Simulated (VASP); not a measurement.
Level of theory: PBEsol GGA, VASP's PBE PAW potentials (set 64) (plane waves; VASP). For the first row: Settings: 400 eV cut-off, 18×18×10 Γ-centred mesh, tetrahedra with Blöchl corrections, potentials Cu Ni.

```json
[
 {"system": "CuNi (space group Cmmm)", "energy (eV/atom)": "-5.1605"},
 {"system": "Cu (fcc)", "energy (eV/atom)": "-4.3094"},
 {"system": "Ni (fcc)", "energy (eV/atom)": "-6.1369"}
]
```

The references are the elements' solids at the same level; no temperature or zero-point terms are added.  The CuNi cell is a hypothetical ordered structure, not the real alloy, which is a disordered fcc solid solution. It is mechanically unstable (negative C44, an imaginary mode at Γ). Its spin-polarised run ended without moments, while fcc Ni is ferromagnetic.

Problem. What is the formation energy per atom of this ordered CuNi cell?

Solution. The references average (1×(-4.3094) + 1×(-6.1369))/2 = -5.2232 eV, so the formation energy is -5.1605 − (-5.2232) = 0.063 eV/atom.
